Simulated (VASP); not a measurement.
Level of theory: PBE GGA, VASP's PBE PAW potentials (set 64) (plane waves; VASP).

VASP ran on this input.

**POSCAR**
```
LiGe64
1.0
 11.5673955220   0.0000000000   0.0000000000
  0.0000000000  11.5673955220   0.0000000000
  0.0000000000   0.0000000000  11.5673955220
Ge Li
64 1
Direct
  0.5000000000   0.0000000000   0.0000000000
  0.6250000000   0.1250000000   0.1250000000
  0.7500000000   0.2500000000   0.0000000000
  0.8750000000   0.3750000000   0.1250000000
  0.7500000000   0.0000000000   0.2500000000
  0.8750000000   0.1250000000   0.3750000000
  0.0000000000   0.0000000000   0.0000000000
  0.1250000000   0.1250000000   0.1250000000
  0.2500000000   0.2500000000   0.0000000000
  0.3740070000   0.3735460000   0.1251170000
  0.5000000000   0.5000000000   0.0000000000
  0.6250000000   0.6250000000   0.1250000000
  0.7500000000   0.7500000000   0.0000000000
  0.8750000000   0.8750000000   0.1250000000
  0.2500000000   0.0000000000   0.2500000000
  0.3712520000   0.1208640000   0.3719290000
  0.4978530000   0.2461950000   0.2537750000
  0.6254120000   0.3791300000   0.3785110000
  0.7500000000   0.5000000000   0.2500000000
  0.8750000000   0.6250000000   0.3750000000
  0.5000000000   0.0000000000   0.5000000000
  0.6250000000   0.1250000000   0.6250000000
  0.7500000000   0.2500000000   0.5000000000
  0.8750000000   0.3750000000   0.6250000000
  0.7500000000   0.0000000000   0.7500000000
  0.8750000000   0.1250000000   0.8750000000
  0.0000000000   0.5000000000   0.0000000000
  0.1250000000   0.6250000000   0.1250000000
  0.2500000000   0.7500000000   0.0000000000
  0.3750000000   0.8750000000   0.1250000000
  0.0000000000   0.2500000000   0.2500000000
  0.1260400000   0.3729270000   0.3765450000
  0.2472540000   0.5019820000   0.2510380000
  0.3759350000   0.6266870000   0.3753570000
  0.5000000000   0.7500000000   0.2500000000
  0.6250000000   0.8750000000   0.3750000000
  0.0000000000   0.0000000000   0.5000000000
  0.1250000000   0.1250000000   0.6250000000
  0.2535090000   0.2492950000   0.5004600000
  0.3760730000   0.3791390000   0.6264630000
  0.4995300000   0.4975650000   0.5034080000
  0.6250000000   0.6250000000   0.6250000000
  0.7500000000   0.7500000000   0.5000000000
  0.8750000000   0.8750000000   0.6250000000
  0.2500000000   0.0000000000   0.7500000000
  0.3750000000   0.1250000000   0.8750000000
  0.5000000000   0.2500000000   0.7500000000
  0.6250000000   0.3750000000   0.8750000000
  0.7500000000   0.5000000000   0.7500000000
  0.8750000000   0.6250000000   0.8750000000
  0.0000000000   0.7500000000   0.2500000000
  0.1250000000   0.8750000000   0.3750000000
  0.0000000000   0.5000000000   0.5000000000
  0.1250000000   0.6250000000   0.6250000000
  0.2500000000   0.7500000000   0.5000000000
  0.3750000000   0.8750000000   0.6250000000
  0.0000000000   0.2500000000   0.7500000000
  0.1250000000   0.3750000000   0.8750000000
  0.2500000000   0.5000000000   0.7500000000
  0.3750000000   0.6250000000   0.8750000000
  0.5000000000   0.7500000000   0.7500000000
  0.6250000000   0.8750000000   0.8750000000
  0.0000000000   0.7500000000   0.7500000000
  0.1250000000   0.8750000000   0.8750000000
  0.3760820000   0.3774490000   0.3753860000
```

**KPOINTS**
```
Automatic
0
G
 1 1 1
0 0 0
```

**INCAR**
```
SYSTEM  =  LiGe64
PREC  =  Normal; ENCUT  =  400; LREAL  =  Auto
LASPH  =  .TRUE.; ISYM  =  0; NELECT  =  256.0
EDIFF  =  1E-5; NELM  =  100; NELMIN  =  4
ALGO  =  Fast; LMAXMIX  =  4
ISMEAR  =  0; SIGMA  =  0.05
GGA  =  PE
IBRION  =  2; NSW  =  60; ISIF  =  2
EDIFFG  =  -0.03
LWAVE  =  .TRUE.; LCHARG  =  .FALSE.
```

POTCAR, in this order: Ge Li (PBE.64 set). Program: vasp_gam.

The cell is charged, with a uniform compensating background. The supercell is sampled at Γ alone, which is coarse: total energies, pressure and levels can be off, energies of defects by several tenths of an eV.

Q: What does the run give for the energy per atom (σ→0)?

A: 
| Property | Result |
|---|---|
| energy per atom (σ→0) | -4.383 eV/atom |

File OSZICAR:
```
...
RMM:   5    -0.284909415833E+03   -0.23856E-05   -0.22863E-05   214   0.838E-03
  12 F= -.28490942E+03 E0= -.28487045E+03  d E =-.418291E-02
       N       E                     dE             d eps       ncg     rms          rms(c)
DAV:   1    -0.284910179436E+03   -0.76599E-03   -0.19953E-02   348   0.267E-01    0.516E-02
RMM:   2    -0.284910288353E+03   -0.10892E-03   -0.14237E-03   322   0.678E-02    0.209E-02
RMM:   3    -0.284910299341E+03   -0.10988E-04   -0.19158E-04   326   0.260E-02    0.890E-03
RMM:   4    -0.284910301628E+03   -0.22869E-05   -0.31140E-05   224   0.992E-03
  13 F= -.28491030E+03 E0= -.28487096E+03  d E =-.885795E-03
```

The cell is a supercell with a defect, built from Ge (diamond): Li_i, charge +1. The run is not spin-polarised, so no state with unpaired spins was tried.
